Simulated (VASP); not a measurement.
Given:

```yaml
crystal:
  lattice:
    - [-2.57160, 2.57160, 6.99652]
    - [2.57160, -2.57160, 6.99652]
    - [2.57160, 2.57160, -6.99652]
  atoms:
    - { symbol: W, position: [0.50000, 0.50000, 0.00000] }
    - { symbol: W, position: [0.25000, 0.75000, 0.50000] }
    - { symbol: Te, position: [0.30533, 0.30533, 0.00000] }
    - { symbol: Te, position: [0.05533, 0.55533, 0.50000] }
    - { symbol: Te, position: [0.44467, 0.94467, 0.50000] }
    - { symbol: Te, position: [0.69467, 0.69467, 0.00000] }
```

These are PBEsol GGA, VASP's PBE PAW potentials (set 64) (plane waves; VASP) values and carry that method's errors. Settings: 400 eV cut-off, 9×9×9 Γ-centred mesh, tetrahedra with Blöchl corrections, potentials W_sv Te.

Unless said otherwise, spin-orbit coupling is left out, though it shifts the bands of the heavy elements here.

Question: Tabulate the total density of states (states/eV per cell) against energy (eV; zero at the valence-band maximum or, without a gap, the Fermi level).

Answer: 
```
E (eV) | DOS (states/eV)
    -9.91 |  0.00
    -9.38 |  0.00
    -8.85 |  0.00
    -8.21 |  0.00
    -7.68 |  0.00
    -7.14 |  0.00
    -6.51 |  0.12
    -5.98 | ######## 2.18
    -5.45 | ####### 1.84
    -4.91 | ########### 2.99
    -4.38 | #################### 5.41
    -3.74 | ################ 4.49
    -3.21 | ############################## 8.20
    -2.68 | ##################### 5.75
    -2.04 | ############### 4.21
    -1.51 | ############### 4.20
    -0.98 | ############## 3.76
    -0.45 | ############## 3.85
     0.08 | ################ 4.35
     0.72 | #################### 5.42
```
The table stops here because only five empty bands were computed: higher up, states would be missing and the density would seem to fall to zero.
Within 2 eV below the Fermi level the largest weight inside VASP's projection spheres is W d, then Te p.

The structure was generated: Te2W was put into the anatase type (I4_1/amd), which need not be its known phase. It was relaxed first, which changed the volume by -23 %.
